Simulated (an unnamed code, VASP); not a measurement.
# Cross-check of HfTeSe between VASP and the unnamed code, part 2 of 2

Wanted: the spread between two codes on one cell, functional and k mesh. The cell is taken from a series of runs on this material, whose earlier steps may have relaxed, scaled, displaced or heated it; both programs get it as it stands.

VASP 6.6.1 and the unnamed code.

So far: Starting point; VASP: zone-centre phonons, PBEsol.

## Step 3: unnamed code: zone-centre phonons, PBEsol

Level of this step: the unnamed code beside VASP: Kohn-Sham DFT, plane waves, PBEsol (unnamed code).

The unnamed code runs on its PAW soft_1 files.

The same cell, functional, mesh and smearing now go to the unnamed code, which takes its cutoff from its data sets.

The input, input.yaml:

```yaml
crystal:
  lattice:
    - [3.7926951833, 0.0, 0.0]
    - [-1.8963475917, 3.21887897, 0.0]
    - [0.0, 0.0, 30.0]
  atoms:
    - { symbol: Hf, position: [-0.0003120215, -0.000624043, 0.3364634423] }
    - { symbol: Se, position: [0.3354621332, 0.6709242663, 0.386507702] }
    - { symbol: Te, position: [0.6648498884, 0.3296997767, 0.2736955225] }
  periodic: [true, true, false]
kpoints:
  mp_grid: { grid: [12, 12, 1] }
hamiltonian:
  xc: pbesol
  pseudopotentials: { kind: paw, paw: { folder: soft_1 }, xc_functional: pbe }
scf:
  occupations: { method: methfessel_paxton, width: 0.2 }
output:
  eigenvalues: true
phonons:
  method: dfpt
```

Run with:

```console
$ dft run input.yaml --threads 4 --pin off --max-ram 16384MiB --backend cpu --events-out ev --progress --plain --runs-dir out
```

Numbers of over 12 decimals in the logs are rounded to 6 here.

Log:

```text
zone centre: on kpoints.mp_grid the ground state, and the responses unless they are solved on pairs of k-points, stand on 43 of the mesh's 144 k-points, reduced under 2 symmetry operations, with k and −k counted as one. Each operation leaves every solved displacement unchanged or reverses it
Engine: dft, x86_64-unknown-linux-gnu
Pseudopotentials: kind: paw
Pseudopotential: Hf, paw, valence charge 26, recommended cutoff 420 eV (normal), soft_1/Hf.paw
Pseudopotential: Se, paw, valence charge 16, recommended cutoff 420 eV (normal), soft_1/Se.paw
Pseudopotential: Te, paw, valence charge 16, recommended cutoff 420 eV (normal), soft_1/Te.paw
Functional definition: PBEsol
  exchange = pbesol_x
  correlation = pbesol_c
Crystal: 3 atoms, lattice volume = 366.247 Å³
Basis set: ecut = 420 eV, 7193 PW (Γ), exchange–correlation on 54×54×432 points (8 copies of the dense FFT grid, shifted against one another)
Bands: 35, of which v1, the nominal top of the filled ones, is band 29 counted from 1 (28 counted from 0)
Symmetry: 2 space group operations
k-points: 43 of 144 (time reversal used)
Non-local potential: Hf, projectors of the file, l = 0: 3, l = 1: 2, l = 2: 2, l = 3: 3
Non-local potential: Se, projectors of the file, l = 0: 2, l = 1: 2, l = 2: 3, l = 3: 1
Non-local potential: Te, projectors of the file, l = 0: 2, l = 1: 2, l = 2: 2, l = 3: 1
PAW form: soft (Blöchl's): semilocal exchange-correlation on the pseudo side does not see the compensation charge
PAW frozen core: Hf, regenerated for the run's functional, and the local potential with it (the file was generated under x = pbe(κ = 0.804, μ = 0.219515), c = pbe(β = 0.066725))
PAW frozen core: Se, regenerated for the run's functional, and the local potential with it (the file was generated under x = pbe(κ = 0.804, μ = 0.219515), c = pbe(β = 0.066725))
PAW frozen core: Te, regenerated for the run's functional, and the local potential with it (the file was generated under x = pbe(κ = 0.804, μ = 0.219515), c = pbe(β = 0.066725))
PAW one-centre angular grid: Hf, 590 points (default); XC on 64 Gauss nodes
PAW one-centre angular grid: Se, 590 points (default); XC on 64 Gauss nodes
PAW one-centre angular grid: Te, 590 points (default); XC on 64 Gauss nodes
Initial density: superposition of atomic densities (neutral atoms: chi_scale 0, normalization atom)
Initial wavefunctions: pseudopotential atomic-orbital guess
Functional: x = pbesol(κ = 0.804, μ = 0.123457), c = pbesol(β = 0.046)
iter 1 solved again at ethr=2.20e-3 eV; its pass at ethr=3.10e-3 eV (dr2=1.28e0 eV) is discarded
SCF iter   1: F=—  HF=-27928.103136 eV  |F-HF|=—  |Δ(HF+E_count)|=         —  Δρ=1.55e-2  dr2=1.30e0  ethr=2.20e-3  ⟨swp⟩=1.0  Hψ=10778  notcnv=0
preconditioner: auto → LDOS  [metal: Δε(μ)=0.076 eV  Ē_g=11.642 eV  σ=0.200 eV  W_gap=0.30  n_scr=48 (ndim 8)  ℏωp=10.6 eV  f_vac=0.757  D(μ)=0.72/eV (n_scr^D=4)  β→1.0]
SCF iter   2: F=—  HF=-27928.060010 eV  |F-HF|=—  |Δ(HF+E_count)|=   4.31e-2  S|Δr|=    0.00e0  Δρ=1.10e-2  dr2=1.27e0  ethr=2.20e-3  ⟨swp⟩=5.0  Hψ=4414  notcnv=0  defer=25
SCF iter   3: F=—  HF=-27927.743668 eV  |F-HF|=—  |Δ(HF+E_count)|=   3.16e-1  S|Δr|=    0.00e0  Δρ=2.67e-3  dr2=1.57e-1  ethr=2.19e-3  ⟨swp⟩=3.9  Hψ=4152  notcnv=0  defer=48
SCF iter   4: F=—  HF=-27927.718126 eV  |F-HF|=—  |Δ(HF+E_count)|=   2.55e-2  S|Δr|=    0.00e0  Δρ=1.06e-3  dr2=5.03e-3  ethr=2.71e-4  ⟨swp⟩=2.9  Hψ=2698  notcnv=0  defer=48
SCF iter   5: F=—  HF=-27927.717491 eV  |F-HF|=—  |Δ(HF+E_count)|=   6.35e-4  S|Δr|=    0.00e0  Δρ=2.87e-4  dr2=1.47e-4  ethr=8.67e-6  ⟨swp⟩=3.0  Hψ=3273  notcnv=0  defer=48
SCF iter   6: F=—  HF=-27927.717548 eV  |F-HF|=—  |Δ(HF+E_count)|=   5.63e-5  S|Δr|=    0.00e0  Δρ=8.81e-5  dr2=6.51e-5  ethr=2.54e-7  ⟨swp⟩=3.3  Hψ=3396  notcnv=0  defer=48
SCF iter   7: F=—  HF=-27927.717539 eV  |F-HF|=—  |Δ(HF+E_count)|=   8.32e-6  S|Δr|=    0.00e0  Δρ=3.37e-5  dr2=3.35e-6  ethr=1.12e-7  ⟨swp⟩=3.0  Hψ=3214  notcnv=0  defer=48
SCF iter   8: F=—  HF=-27927.717623 eV  |F-HF|=—  |Δ(HF+E_count)|=   8.37e-5  S|Δr|=    0.00e0  Δρ=8.51e-6  dr2=1.46e-7  ethr=5.78e-9  ⟨swp⟩=3.7  Hψ=3446  notcnv=0  defer=48
SCF iter   9: F=—  HF=-27927.717624 eV  |F-HF|=—  |Δ(HF+E_count)|=   9.50e-7  S|Δr|=    0.00e0  Δρ=1.93e-6  dr2=7.88e-9  ethr=2.52e-10  ⟨swp⟩=2.9  Hψ=2789  notcnv=0  defer=48
SCF iter  10: F=—  HF=-27927.717624 eV  |F-HF|=—  |Δ(HF+E_count)|=   1.00e-7  S|Δr|=    0.00e0  Δρ=5.21e-7  dr2=2.11e-9  ethr=1.36e-11  ⟨swp⟩=3.0  Hψ=3218  notcnv=0  defer=48
SCF iter  11: F=—  HF=-27927.717624 eV  |F-HF|=—  |Δ(HF+E_count)|=   1.14e-8  S|Δr|=    0.00e0  Δρ=1.07e-7  dr2=4.23e-11  ethr=3.63e-12  ⟨swp⟩=3.4  Hψ=2821  notcnv=0  defer=48
SCF iter  12: F=-27927.717624 eV  HF=-27927.717624 eV  |F-HF|=4.62e-10  |Δ(HF+E_count)|=  9.71e-10  S|Δr|=    0.00e0  Δρ=3.65e-8  dr2=4.92e-12  ethr=1.00e-12  ⟨swp⟩=23.0  Hψ=12096  notcnv=0
SCF 1 converged in 12 iterations: F = -27927.717624 eV  dr2 = 4.92e-12
  greatest PAW one-centre occupation: 1.000 electrons in one spin orbital (limit 2), on the Se atom at site 1 (counted from 0), in its partial waves of l = 2
DFPT response loops at Γ: preconditioner auto → none (partly filled bands, converged f_vac=0.765); β = 0.50; Broyden in place of MSR1
SCF converged after 12 iterations
Stability not checked: this state was not tested for a lower state beside it, because cold or Methfessel-Paxton smearing, or corrected tetrahedra, fill the levels in a way that the test cannot read (fill_not_monotonic; see scf.lower_state_search)
Free energy (F): -27927.717624 eV
Harris-Foulkes:  -27927.717624 eV  (|F-HF|=4.62e-10)
Internal energy: -27927.714748 eV  (E = F + TS)
E sigma→0 (E₀):  -27927.716905 eV
Entropy (-TS):   -0.002876 eV (-0.959 meV/atom)
Fermi energy:    -4.788883 eV
--- Per-component energies (eV) ---
  E_band       = -1691.877303
  E_kinetic    = 691.022356
  E_local      = -159642.485643  (includes V_loc(G=0)·N_el)
  E_nonlocal   = -217.237748
  E_hartree    = 79285.785773
  E_xc         = -470.204270
  E_vxc        = -446.237593  (∫ρ·V_xc dr)
  E_paw        = -14257.000756  (= ΣΔE_a)
  E_vpaw       = -648.509742  (= ΣTr[D̂ρ^β])
  E_aug_tail   = -0.000187  (compensation charges beyond the density's cutoff)
  E_ewald      = 66679.771409
  E_core_change = 2.634319  (= ΣΔE_core)
  E_smearing   = -0.002876  (= −TS)
  E_closure    = 0.000000  (closes the sum)
  Σ components = -27927.717624   (vs F -27927.717624, Δ=0.00e0)
--- Band table (eV; the first three rows and the last of 43) ---
  k-point 0: bands = [... 25 lower, -7.4466, -6.6842, -4.4298, -4.2846, -3.8498, -3.6946, -3.5668, -1.1878 (-1.1879°), ... 2 higher]
  k-point 1: bands = [... 25 lower, -7.5663, -6.4455, -5.1108, -4.8362, -3.7138, -3.4318, -3.2392, -1.0316 (-1.0316°), ... 2 higher]
  k-point 2: bands = [... 25 lower, -7.5333, -6.5170, -6.0644, -5.3331, -3.9627, -2.9212, -2.9181, -1.3288 (-1.3288°), ... 2 higher]
  k-point 42: bands = [... 25 lower, -8.1746, -7.7814, -7.3797, -6.7936, -3.3940, -2.9589, -1.9857, -1.1325, ... 2 higher]
  ° read free of the cell's end (the report's vacuum.weakly_bound_levels)
--- Phonons (Γ-DFPT): 9 representative perturbations + reference, on 43 of 144 k-points (Σ response iterations 39) ---
  k mesh reduced under 2 symmetry operations, with k and −k counted as one. Each operation leaves every solved displacement unchanged or reverses it
  ASR residual: 9.516e-5 → 0.000e0 eV/Å²; symmetrization residual: 2.290e-5 eV/Å²
  ASR residual per site (eV/Å²): 5.11e-5 4.25e-5 9.52e-5
  Γ frequencies (cm⁻¹): 0.00 0.00 0.00 90.84 93.14 143.28 144.81 161.70 215.46
  non-analytic LO–TO correction: not included (Born effective charges unavailable; polar crystals: no LO–TO splitting at Γ)
```

The job ended after 85 s (4 threads of Intel Xeon 6975P-C (Granite Rapids), shared host; peak memory 2.1 GiB).

## Step 4: Differences

Known differences besides the potentials themselves: the unnamed code cuts the interaction across the vacuum, VASP repeats the sheet without a dipole correction; the data sets hold 58 valence electrons in the unnamed code (on its PAW soft_1 files) and 22 in VASP; the cutoff is 420 eV in the unnamed code and 500 eV in VASP; the unnamed code makes its cores anew for this functional, VASP keeps those of its PBE data sets. Total energies have different zeros and are not compared.

Compared:

```
             quantity  unnamed  VASP  difference
optical mode 1 (cm⁻¹)    90.8   90.5     +0.35 %
optical mode 2 (cm⁻¹)    93.1   92.9     +0.27 %
optical mode 3 (cm⁻¹)   143.3  143.1     +0.16 %
optical mode 4 (cm⁻¹)   144.8  144.6     +0.13 %
optical mode 5 (cm⁻¹)   161.7  161.8     -0.09 %
optical mode 6 (cm⁻¹)   215.5  215.5     -0.01 %
```

Modes are paired by rising frequency, not by their patterns, so a pair may set unlike modes beside each other; they are those without the splitting of longitudinal modes. Where the cell holds vacuum, a pressure given here is an average over it and none of the material.

## Step 5: Summary of results

```
r.m.s. difference of the optical zone-centre modes, each program's sorted by frequency (zone-centre phonons, PBEsol) : 0.21 cm⁻¹
```

What this shows: The r.m.s. difference of the optical zone-centre modes, each program's sorted by frequency is 0.21 cm⁻¹ (zone-centre phonons, PBEsol). The data sets hold unlike numbers of valence electrons (58 in the unnamed code and 22 in VASP), so part of the differences may come from the potentials. Such differences can come from data sets, numerical settings and the points named under the comparisons, not from the functional's error against experiment.

[Lines on the potential files, build, host, timing and source positions are cut from VASP's logs without a mark.]

[Logs are printed without paths, hosts, clocks, repeated set-up lines and the standing remarks that a program may print on its own settings, such as how far it seeks lower states.]

[Hosts, paths, dates, database ids (printed as entryN), source tags and the programs' standing remarks are cut or masked in the printed files.]

[VASP runs that did not converge can be left out without a line of their own.]
